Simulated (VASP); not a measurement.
Here is a VASP 6.6.1 calculation.

INCAR

```
SYSTEM = Zn4Se3S
ALGO = Normal
EDIFF = 1E-6
ENCUT = 520
GGA = PE
ISIF = 2
ISMEAR = 0
LASPH = .TRUE.
LCHARG = .FALSE.
LREAL = .FALSE.
LWAVE = .FALSE.
NBANDS = 46
NELM = 100
PREC = Accurate
SIGMA = 0.1
```

File KPOINTS:

```
k-points
0
G
  4 4 4
  0 0 0
```

The input POSCAR:

```
Zn4Se3S
1.0
    5.6625557931      0.0002369595     -0.0006683009
    0.0002229822      5.6605955057     -0.0003783049
   -0.0006353042     -0.0003798989      5.6526107445
Zn Se S
4 3 1
Direct
    0.7565793041      0.7565577833      0.7565559668
    0.7565757382      0.2434082710      0.2435739810
    0.2433155073      0.7565990800      0.2432083420
    0.2434651376      0.2433573340      0.7566639284
    0.5000770753      0.5000081812      0.0000314966
    0.4999443268     -0.0000352351      0.4999675164
    0.0001144191      0.5000396289      0.5000167143
   -0.0000715083      0.0000649566     -0.0000179456
```

Potentials or basis: VASP PAW PBE potentials, release 64 (Zn, Se, S).

Command:

```sh
$ cat potpaw_PBE.64/Zn/POTCAR potpaw_PBE.64/Se/POTCAR potpaw_PBE.64/S/POTCAR > POTCAR
$ mpirun -np 1 vasp_std > vasp.out
```

**Question.** Predict the pressure.

**Answer.** 0.2 GPa.

**Question.** Estimate the band gap on the k mesh.

**Answer.** 1.31 eV.

**Question.** What does it give for the largest force?

**Answer.** 0.006 eV/Å.

Forces in eV/Å, atoms in the order of the input:
```
Zn   0.003  0.003  0.003
Zn   0.003 -0.003 -0.004
Zn  -0.002  0.003 -0.001
Zn  -0.003 -0.003  0.003
Se  -0.001  0.000 -0.001
Se   0.000  0.000  0.000
Se  -0.001  0.000  0.000
S    0.000  0.000  0.000
```

Run time: a run of the PBE single point behind this (8 atoms in its input) took 3.9 min of wall time on one MPI rank of Intel Xeon Platinum 8488C (Sapphire Rapids). The host was shared, so the time is rough.
